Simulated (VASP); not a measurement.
These are PBEsol GGA, VASP's PBE PAW potentials (set 64) (plane waves; VASP 6.6.1) values and carry that method's errors.

VASP input:

POSCAR:
```
GdS
1
    0.0000000000     2.7544932184     2.7544932184
    2.7544932184    -0.0000000000     2.7544932184
    2.7544932184     2.7544932184     0.0000000000
Gd S
1 1
Direct
  0.0000000000   0.0000000000   0.0000000000
  0.5000000000   0.5000000000   0.5000000000
```

File KPOINTS:
```
Automatic mesh
0
Gamma
10 10 10
0 0 0
```

INCAR:
```
# general
SYSTEM =GdS
PREC   =Accurate
ENCUT  =400
LREAL  =.FALSE.   # projection in real space or not
LASPH  =.TRUE.   # aspherical one-centre terms

# electronic loop
EDIFF  =1E-6
NELM   =100   # most electronic steps
ALGO   =Normal   # blocked Davidson
LMAXMIX=6   # l cut-off of mixed one-centre charges

# smearing
ISMEAR =1
SIGMA  =0.1   # width (eV)

# functional
GGA    =PS   # PBEsol

# ions
IBRION =2
NSW    =60   # most ionic steps
ISIF   =3   # ions, shape and volume
EDIFFG =-0.01   # ionic stop

# output
LWAVE  =.FALSE.
LCHARG =.FALSE.
```

POTCAR, in this order: Gd_3 S (PBE.64 set). Program: vasp_std.

Output of the run:

File OUTCAR:
```
 ion  position               nearest neighbor table
   1  0.000  0.000  0.000-   2 2.75   2 2.75   2 2.75   2 2.75   2 2.75   2 2.75
   2  0.500  0.500  0.500-   1 2.75   1 2.75   1 2.75   1 2.75   1 2.75   1 2.75
  LATTYP: Found a face centered cubic cell.
 ALAT       =     5.5089864368
 Subroutine PRICEL returns:
 Original cell was already a primitive cell.
 Subroutine GETGRP returns: Found 48 space group operations
The static configuration has the point symmetry O_h .
The dynamic configuration has the point symmetry O_h .
 Subroutine INISYM returns: Found 48 space group operations
 Subroutine IBZKPT returns following result:
 Found     47 irreducible k-points:

 Following reciprocal coordinates:
            Coordinates               Weight
  0.000000  0.000000  0.000000      1.000000
  0.100000  0.000000  0.000000      8.000000
  0.200000  0.000000  0.000000      8.000000
  0.300000  0.000000  0.000000      8.000000
  0.400000  0.000000  0.000000      8.000000
  0.500000  0.000000  0.000000      4.000000
  0.100000  0.100000  0.000000      6.000000
  0.200000  0.100000  0.000000     24.000000
  0.300000  0.100000  0.000000     24.000000
  0.400000  0.100000  0.000000     24.000000
  0.500000  0.100000  0.000000     24.000000
 -0.400000  0.100000  0.000000     24.000000
 -0.300000  0.100000  0.000000     24.000000
 -0.200000  0.100000  0.000000     24.000000
 -0.100000  0.100000  0.000000     12.000000
  0.200000  0.200000  0.000000      6.000000
  0.300000  0.200000  0.000000     24.000000
  0.400000  0.200000  0.000000     24.000000
  0.500000  0.200000  0.000000     24.000000
 -0.400000  0.200000  0.000000     24.000000
 -0.300000  0.200000  0.000000     24.000000
 -0.200000  0.200000  0.000000     12.000000
  0.300000  0.300000  0.000000      6.000000
  0.400000  0.300000  0.000000     24.000000
  0.500000  0.300000  0.000000     24.000000
 -0.400000  0.300000  0.000000     24.000000
 -0.300000  0.300000  0.000000     12.000000
  0.400000  0.400000  0.000000      6.000000
  0.500000  0.400000  0.000000     24.000000
 -0.400000  0.400000  0.000000     12.000000
  0.500000  0.500000  0.000000      3.000000
  0.300000  0.200000  0.100000     24.000000
  0.400000  0.200000  0.100000     48.000000
  0.500000  0.200000  0.100000     48.000000
 -0.400000  0.200000  0.100000     24.000000
  0.400000  0.300000  0.100000     24.000000
  0.500000  0.300000  0.100000     48.000000
 -0.400000  0.300000  0.100000     48.000000
 -0.300000  0.300000  0.100000     48.000000
 -0.200000  0.300000  0.100000     24.000000
   k-points           NKPTS =     47   k-points in BZ     NKDIM =     47   number of bands    NBANDS=     11
   number of dos      NEDOS =    301   number of ions     NIONS =      2
   total plane-waves  NPLWV =  21952
   dimension x,y,z NGX =    28 NGY =   28 NGZ =   28
   dimension x,y,z NGXF=    56 NGYF=   56 NGZF=   56
   ions per type =               1   1
   PREC   = accura    normal or accurate (medium, high low for compatibility)
   ISTART =      0    job   : 0-new  1-cont  2-samecut
   ICHARG =      2    charge: 1-file 2-atom 10-const
   ISPIN  =      1    spin polarized calculation?
   LNONCOLLINEAR =      F non collinear calculations
   LSORBIT =      F    spin-orbit coupling
   INIWAV =      1    electr: 0-lowe 1-rand  2-diag
   ENCUT  =  400.0 eV  29.40 Ry    5.42 a.u.   6.35  6.35  6.35*2*pi/ulx,y,z
   NELM   =    100;   NELMIN=  2; NELMDL= -5     # of ELM steps
   EDIFF  = 0.1E-05   stopping-criterion for ELM
   LREAL  =      F    real-space projection
   NLSPLINE    = F    spline interpolate recip. space projectors
   LMAXMIX     =    6 max onsite mixed and CHGCAR
...
```

### OSZICAR
```
       N       E                     dE             d eps       ncg     rms          rms(c)
DAV:   1     0.421352728060E+02    0.42135E+02   -0.58934E+03  1034   0.954E+02
DAV:   2    -0.115622179658E+02   -0.53697E+02   -0.50183E+02  1400   0.202E+02
DAV:   3    -0.137842375377E+02   -0.22220E+01   -0.21756E+01  1384   0.334E+01
DAV:   4    -0.138234554762E+02   -0.39218E-01   -0.37423E-01  1410   0.419E+00
DAV:   5    -0.138244624038E+02   -0.10069E-02   -0.10006E-02  1367   0.496E-01    0.242E+01
DAV:   6    -0.136870513801E+02    0.13741E+00   -0.42282E-01  1223   0.385E+00    0.156E+01
DAV:   7    -0.136952161871E+02   -0.81648E-02   -0.13234E-01  1437   0.256E+00    0.131E+00
DAV:   8    -0.136892004891E+02    0.60157E-02   -0.33494E-02  1181   0.117E+00    0.247E-01
DAV:   9    -0.136892559714E+02   -0.55482E-04   -0.13909E-03  1306   0.328E-01    0.172E-01
DAV:  10    -0.136892592886E+02   -0.33172E-05   -0.26279E-05  1364   0.434E-02    0.734E-02
DAV:  11    -0.136892608298E+02   -0.15412E-05   -0.11118E-05  1379   0.263E-02    0.450E-02
DAV:  12    -0.136892599010E+02    0.92876E-06   -0.14546E-06   995   0.103E-02
   1 F= -.13689260E+02 E0= -.13689047E+02  d E =-.136893E+02
```

OUTCAR:
```
------------------------ aborting loop because EDIFF is reached ----------------------------------------
  FORCE on cell =-STRESS in cart. coord.  units (eV):
  Direction    XX          YY          ZZ          XY          YZ          ZX
  --------------------------------------------------------------------------------------
  Total       -0.0057244     -0.0057244     -0.0057244      0.0000000      0.0000000      0.0000000
  in kB       -0.2194251     -0.2194251     -0.2194251      0.0000000      0.0000000      0.0000000
  external PRESSURE =      -0.2194251 kB  Pullay stress =       0.0000000 kB
  volume of cell :       41.80
      direct lattice vectors                 reciprocal lattice vectors
     0.000000000  2.754493218  2.754493218    -0.181521594  0.181521594  0.181521594
     2.754493218  0.000000000  2.754493218     0.181521594 -0.181521594  0.181521594
     2.754493218  2.754493218  0.000000000     0.181521594  0.181521594 -0.181521594
  FREE ENERGIE OF THE ION-ELECTRON SYSTEM (eV)
  ---------------------------------------------------
  free  energy   TOTEN  =       -13.6892599010 eV

  energy  without entropy=      -13.6886213240  energy(sigma->0) =      -13.68904704

 reached required accuracy - stopping structural energy minimisation
```
(Selected blocks of OUTCAR.)

**OUTCAR**
```
 val. band max:        6.6440918223   @ k =  -0.1000   0.1000   0.0000

 cond. band min:       6.6951773054   @ k =  -0.4000   0.4000   0.2000


 Fermi energy:         6.6617646531

 k-point     1 :       0.0000    0.0000    0.0000
  band No.  band energies     occupation
      1     -15.7235      2.00000
      2     -15.7235      2.00000
      3     -15.7235      2.00000
      4      -8.3783      2.00000
      5       3.3637      2.00000
      6       3.3637      2.00000
      7       3.3637      2.00000
      8       6.4192      2.00321
      9       6.4192      2.00321
     10       6.4192      2.00321
     11       7.3634     -0.00000

 k-point     2 :       0.1000    0.0000    0.0000
  band No.  band energies     occupation
      1     -15.7874      2.00000
      2     -15.7276      2.00000
      3     -15.7276      2.00000
      4      -8.2416      2.00000
      5       2.7822      2.00000
      6       3.0362      2.00000
      7       3.0362      2.00000
      8       6.5487      2.06784
      9       6.6371      1.40342
     10       6.6371      1.40342
     11       7.8866     -0.00000

 k-point     3 :       0.2000    0.0000    0.0000
  band No.  band energies     occupation
      1     -15.9473      2.00000
      2     -15.7385      2.00000
      3     -15.7385      2.00000
      4      -7.8794      2.00000
      5       1.6625      2.00000
      6       2.4034      2.00000
      7       2.4034      2.00000
      8       6.7949     -0.06790
      9       7.2121     -0.00000
     10       7.2121     -0.00000
     11       9.1574      0.00000

 k-point     4 :       0.3000    0.0000    0.0000
  band No.  band energies     occupation
      1     -16.1320      2.00000
      2     -15.7519      2.00000
      3     -15.7519      2.00000
      4      -7.4143      2.00000
      5       0.5933      2.00000
      6       1.8333      2.00000
      7       1.8333      2.00000
      8       7.2741     -0.00000
      9       8.0844     -0.00000
...
```

The 4f electrons are frozen in the core of the lanthanide potential, so 4f levels, which can set the real gap, and their magnetism are missing.

The structure comes from a computed database's GdS entry (Fm-3m); how it stands against other phases isn't given here. It was relaxed first. The start is the result of an earlier pass. The electron count is odd and the run is not spin-polarised, which forces a metal.
